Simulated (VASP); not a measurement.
Level of theory: RPBE GGA, VASP's PBE PAW potentials (set 64) (plane waves; VASP 6.6.1).

VASP ran on this input.

**POSCAR**
```
PbI2
1
    2.3976739574    -4.1528932966    -0.0000000000
    2.3976739574     4.1528932966     0.0000000000
    0.0000000000    -0.0000000000     8.1833778674
Pb I
1 2
Direct
  0.0000000000   1.0000000000   0.0000000000
  0.3333330000   0.6666670000   0.2271829492
  0.6666670000   0.3333330000   0.7728170508
```

### INCAR
```
! general
SYSTEM  = PbI2
PREC    = Accurate
ENCUT   = 520
LREAL   = F
LASPH   = T

! electronic loop
EDIFF   = 1E-6
NELM    = 100
ALGO    = Normal
LMAXMIX = 4

! smearing
ISMEAR  = 0
SIGMA   = 0.05

! functional
GGA     = RP

! ions
IBRION  = 2
NSW     = 60
ISIF    = 3
EDIFFG  = -0.02

! output
LWAVE   = F
LCHARG  = F
```

**KPOINTS**
```
Automatic mesh
0
gamma
5 5 3
```

POTCAR, in this order: Pb_d I (PBE.64 set). Program: vasp_std.

What VASP printed:

**OSZICAR**
```
...
DAV:   1    -0.793843136692E+01   -0.18932E-04   -0.55853E-04   534   0.307E-01    0.221E-02
DAV:   2    -0.793841875915E+01    0.12608E-04   -0.29072E-05   552   0.696E-02    0.856E-03
DAV:   3    -0.793841581716E+01    0.29420E-05   -0.97475E-06   426   0.373E-02    0.279E-03
DAV:   4    -0.793841549023E+01    0.32693E-06   -0.22047E-07   220   0.470E-03
   6 F= -.79384155E+01 E0= -.79384155E+01  d E =-.381276E-03
       N       E                     dE             d eps       ncg     rms          rms(c)
DAV:   1    -0.793842775289E+01   -0.11936E-04   -0.40418E-04   538   0.263E-01    0.187E-02
DAV:   2    -0.793841865724E+01    0.90957E-05   -0.21038E-05   554   0.592E-02    0.721E-03
DAV:   3    -0.793841642150E+01    0.22357E-05   -0.66833E-06   346   0.319E-02    0.179E-03
DAV:   4    -0.793841614060E+01    0.28089E-06   -0.54865E-07   222   0.793E-03
   7 F= -.79384161E+01 E0= -.79384161E+01  d E =-.381926E-03
       N       E                     dE             d eps       ncg     rms          rms(c)
DAV:   1    -0.793883387785E+01   -0.41746E-03   -0.20516E-02   448   0.134E+00    0.917E-02
DAV:   2    -0.793867097596E+01    0.16290E-03   -0.85245E-04   454   0.321E-01    0.420E-02
DAV:   3    -0.793859745837E+01    0.73518E-04   -0.15629E-04   520   0.158E-01    0.182E-02
DAV:   4    -0.793858662637E+01    0.10832E-04   -0.22923E-05   570   0.411E-02    0.994E-03
DAV:   5    -0.793858354542E+01    0.30810E-05   -0.37992E-06   410   0.189E-02    0.228E-03
DAV:   6    -0.793858350427E+01    0.41147E-07   -0.81857E-07   266   0.103E-02
   8 F= -.79385835E+01 E0= -.79385835E+01  d E =-.167364E-03
       N       E                     dE             d eps       ncg     rms          rms(c)
DAV:   1    -0.794130065503E+01   -0.27171E-02   -0.18467E-01   448   0.403E+00    0.276E-01
DAV:   2    -0.793983398696E+01    0.14667E-02   -0.76680E-03   454   0.942E-01    0.126E-01
DAV:   3    -0.793917465167E+01    0.65934E-03   -0.13729E-03   520   0.465E-01    0.537E-02
DAV:   4    -0.793908279596E+01    0.91856E-04   -0.20082E-04   570   0.134E-01    0.296E-02
DAV:   5    -0.793906005971E+01    0.22736E-04   -0.42813E-05   586   0.620E-02    0.740E-03
DAV:   6    -0.793905894564E+01    0.11141E-05   -0.43532E-06   544   0.194E-02    0.340E-03
DAV:   7    -0.793905894575E+01   -0.10823E-09   -0.59799E-07   318   0.801E-03
   9 F= -.79390589E+01 E0= -.79390589E+01  d E =-.642805E-03
       N       E                     dE             d eps       ncg     rms          rms(c)
DAV:   1    -0.794873868024E+01   -0.96797E-02   -0.73409E-01   448   0.805E+00    0.548E-01
DAV:   2    -0.794296209760E+01    0.57766E-02   -0.30405E-02   454   0.187E+00    0.252E-01
DAV:   3    -0.794035627306E+01    0.26058E-02   -0.53320E-03   520   0.892E-01    0.107E-01
DAV:   4    -0.793998226822E+01    0.37400E-03   -0.78674E-04   578   0.264E-01    0.593E-02
DAV:   5    -0.793989247008E+01    0.89798E-04   -0.17368E-04   584   0.132E-01    0.152E-02
DAV:   6    -0.793988613184E+01    0.63382E-05   -0.18626E-05   536   0.385E-02    0.667E-03
DAV:   7    -0.793988498406E+01    0.11478E-05   -0.25176E-06   368   0.161E-02    0.169E-03
DAV:   8    -0.793988467404E+01    0.31002E-06   -0.96636E-07   350   0.880E-03
  10 F= -.79398847E+01 E0= -.79398847E+01  d E =-.146853E-02
       N       E                     dE             d eps       ncg     rms          rms(c)
DAV:   1    -0.797556132005E+01   -0.35676E-01   -0.29009E+00   448   0.161E+01    0.109E+00
DAV:   2    -0.795327317488E+01    0.22288E-01   -0.11971E-01   454   0.370E+00    0.504E-01
DAV:   3    -0.794308431133E+01    0.10189E-01   -0.20057E-02   520   0.172E+00    0.211E-01
DAV:   4    -0.794150061048E+01    0.15837E-02   -0.32848E-03   604   0.483E-01    0.119E-01
DAV:   5    -0.794112259087E+01    0.37802E-03   -0.67975E-04   580   0.272E-01    0.308E-02
DAV:   6    -0.794108494338E+01    0.37647E-04   -0.89470E-05   530   0.866E-02    0.132E-02
DAV:   7    -0.794107527314E+01    0.96702E-05   -0.13439E-05   478   0.359E-02    0.430E-03
DAV:   8    -0.794107337246E+01    0.19007E-05   -0.40848E-06   446   0.136E-02    0.204E-03
DAV:   9    -0.794107308678E+01    0.28568E-06   -0.45920E-07   296   0.594E-03
  11 F= -.79410731E+01 E0= -.79410731E+01  d E =-.265695E-02
       N       E                     dE             d eps       ncg     rms          rms(c)
DAV:   1    -0.807222044263E+01   -0.13115E+00   -0.11322E+01   448   0.322E+01    0.216E+00
DAV:   2    -0.799012155400E+01    0.82099E-01   -0.46870E-01   454   0.729E+00    0.101E+00
DAV:   3    -0.795124272224E+01    0.38879E-01   -0.69501E-02   536   0.323E+00    0.429E-01
DAV:   4    -0.794367943025E+01    0.75633E-02   -0.15028E-02   604   0.107E+00    0.238E-01
DAV:   5    -0.794209896853E+01    0.15805E-02   -0.28723E-03   578   0.506E-01    0.682E-02
DAV:   6    -0.794184289045E+01    0.25608E-03   -0.47321E-04   516   0.196E-01    0.278E-02
DAV:   7    -0.794175890195E+01    0.83989E-04   -0.95853E-05   564   0.938E-02    0.117E-02
DAV:   8    -0.794174674206E+01    0.12160E-04   -0.24203E-05   528   0.319E-02    0.479E-03
DAV:   9    -0.794174510213E+01    0.16399E-05   -0.23434E-06   402   0.105E-02    0.210E-03
DAV:  10    -0.794174490049E+01    0.20165E-06   -0.59952E-07   352   0.573E-03
  12 F= -.79417449E+01 E0= -.79417449E+01  d E =-.332876E-02
       N       E                     dE             d eps       ncg     rms          rms(c)
DAV:   1    -0.794333894789E+01   -0.15938E-02   -0.55720E-02   532   0.286E+00    0.197E-01
DAV:   2    -0.794228430702E+01    0.10546E-02   -0.25417E-03   528   0.671E-01    0.797E-02
DAV:   3    -0.794200787987E+01    0.27643E-03   -0.90175E-04   550   0.376E-01    0.329E-02
DAV:   4    -0.794199315045E+01    0.14729E-04   -0.30843E-05   512   0.438E-02    0.217E-02
DAV:   5    -0.794197851628E+01    0.14634E-04   -0.23336E-05   554   0.374E-02    0.447E-03
DAV:   6    -0.794197754903E+01    0.96724E-06   -0.17295E-06   422   0.104E-02
  13 F= -.79419775E+01 E0= -.79419775E+01  d E =-.232649E-03
       N       E                     dE             d eps       ncg     rms          rms(c)
DAV:   1    -0.795466387272E+01   -0.12685E-01   -0.49985E-01   532   0.860E+00    0.587E-01
DAV:   2    -0.794520426282E+01    0.94596E-02   -0.22537E-02   528   0.199E+00    0.239E-01
DAV:   3    -0.794273252040E+01    0.24717E-02   -0.80848E-03   550   0.112E+00    0.979E-02
DAV:   4    -0.794261804115E+01    0.11448E-03   -0.25565E-04   512   0.131E-01    0.656E-02
DAV:   5    -0.794249919904E+01    0.11884E-03   -0.21530E-04   552   0.118E-01    0.134E-02
DAV:   6    -0.794248866505E+01    0.10534E-04   -0.17080E-05   538   0.322E-02    0.557E-03
DAV:   7    -0.794248569663E+01    0.29684E-05   -0.39528E-06   390   0.157E-02    0.115E-03
DAV:   8    -0.794248532781E+01    0.36882E-06   -0.40346E-07   328   0.552E-03
  14 F= -.79424853E+01 E0= -.79424853E+01  d E =-.740427E-03
       N       E                     dE             d eps       ncg     rms          rms(c)
DAV:   1    -0.799067865240E+01   -0.48193E-01   -0.19831E+00   532   0.172E+01    0.116E+00
DAV:   2    -0.795342402763E+01    0.37255E-01   -0.87924E-02   530   0.392E+00    0.476E-01
DAV:   3    -0.794363017304E+01    0.97939E-02   -0.32088E-02   550   0.221E+00    0.193E-01
DAV:   4    -0.794321784877E+01    0.41232E-03   -0.93620E-04   512   0.247E-01    0.132E-01
DAV:   5    -0.794274665562E+01    0.47119E-03   -0.86379E-04   562   0.242E-01    0.277E-02
DAV:   6    -0.794269765929E+01    0.48996E-04   -0.72040E-05   544   0.657E-02    0.115E-02
DAV:   7    -0.794267906374E+01    0.18596E-04   -0.18638E-05   488   0.330E-02    0.257E-03
DAV:   8    -0.794267704303E+01    0.20207E-05   -0.18261E-06   436   0.952E-03    0.195E-03
DAV:   9    -0.794267608312E+01    0.95991E-06   -0.13368E-06   378   0.783E-03
  15 F= -.79426761E+01 E0= -.79426761E+01  d E =-.931183E-03
```

File OUTCAR:
```
------------------------ aborting loop because EDIFF is reached ----------------------------------------
  FORCE on cell =-STRESS in cart. coord.  units (eV):
  Direction    XX          YY          ZZ          XY          YZ          ZX
  --------------------------------------------------------------------------------------
  Total       -0.0415824     -0.0415824     -0.0478314      0.0000000      0.0000000      0.0000000
  in kB       -0.3845867     -0.3845868     -0.4423820      0.0000000      0.0000000      0.0000000
  external PRESSURE =      -0.4038518 kB  Pullay stress =       0.0000000 kB
  volume of cell :      173.23
      direct lattice vectors                 reciprocal lattice vectors
     2.395474688 -4.149084049 -0.000000000     0.208726898 -0.120508525 -0.000000000
     2.395474688  4.149084049  0.000000000     0.208726898  0.120508525 -0.000000000
     0.000000000  0.000000000  8.714693395    -0.000000000 -0.000000000  0.114748730
  FREE ENERGIE OF THE ION-ELECTRON SYSTEM (eV)
  ---------------------------------------------------
  free  energy   TOTEN  =        -7.9426760831 eV

  energy  without entropy=       -7.9426760831  energy(sigma->0) =       -7.94267608

 reached required accuracy - stopping structural energy minimisation
```
(Selected blocks of OUTCAR.)

**CONTCAR**
```
PbI2
   1.00000000000000
     2.3954746876783077   -4.1490840491377261   -0.0000000000000001
     2.3954746876783068    4.1490840491377261    0.0000000000000001
     0.0000000000000002    0.0000000000000002    8.7146933951283714
  Pb              I
     1     2
Direct
     0.0000000000000000    0.0000000000000000    0.0000000000000000
     0.3333330000000032    0.6666669999999968    0.2127638954537331
     0.6666669999999968    0.3333330000000032    0.7872361045462669
```

Energy and stress use the plane-wave basis of the starting cell. Without a dispersion term in the relaxation, distances and binding between the weakly bound layers, chains or molecules are unreliable, and so is what depends on them.

The compound is PbI2 in the 1T layered structure. This run relaxes it. Symmetry was kept, so distortions that lower it aren't found. The start is the result of an earlier pass.
